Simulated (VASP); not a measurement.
A VASP calculation is set up with these files.

**KPOINTS**
```
Automatic mesh
0
Gamma
16 16 16
0 0 0
```

INCAR:
```
SIGMA = 0.1
ISIF = 3   ! ions, shape and volume
IBRION = 2   ! conjugate gradients
NSW = 60   ! most ionic steps
ENCUT = 400
GGA = PS
ALGO = Normal
LASPH = .TRUE.   ! aspherical one-centre terms
EDIFFG = -0.01   ! ionic stop
EDIFF = 1E-6   ! SCF stop (eV)
NELM = 100   ! most electronic steps
SYSTEM = Fe
LMAXMIX = 4
ISMEAR = 1   ! Methfessel-Paxton
LREAL = .FALSE.   ! projection in real space or not
PREC = Accurate
LCHARG = .FALSE.
LWAVE = .FALSE.
```

**POSCAR**
```
Fe
1
    0.0000000000     1.7007971250     1.7007971250
    1.7007971250     0.0000000000     1.7007971250
    1.7007971250     1.7007971250     0.0000000000
Fe
1
Direct
  0.0000000000   0.0000000000   0.0000000000
```

POTCAR, in this order: Fe (PBE.64 set). Program: vasp_std.

Write an equivalent input for the unnamed code.

One equivalent input (not run):
Unnamed-code input:
```yaml
crystal:
  lattice:
    - [0.0000000, 1.7007971, 1.7007971]
    - [1.7007971, 0.0000000, 1.7007971]
    - [1.7007971, 1.7007971, 0.0000000]
  atoms:
    - { symbol: Fe, position: [0.0000000, 0.0000000, 0.0000000] }
kpoints:
  mp_grid: { grid: [16, 16, 16] }
hamiltonian:
  xc: pbesol
  pseudopotentials: { kind: paw }
scf:
  occupations: { method: methfessel_paxton, width: 0.1 }
  max_iter: 100
relax:
  max_steps: 60
  f_tol: 0.01
  cell: {}
output: { forces: true, stress: true, eigenvalues: true }
```
What does not carry over: each code has its own PAW files, so the cut-off isn't converted (ENCUT is set for VASP's; basis.ecutwfc is left out, and the unnamed code then takes the one that its files recommend); the unnamed code stops its SCF on the density residual and VASP on the energy change (EDIFF).

The structure comes from a measured Fe entry (Fm-3m) of the Crystallography Open Database, whose conditions weren't checked. This run relaxes it. Symmetry was kept, so distortions that lower it aren't found. The start is the result of an earlier pass.
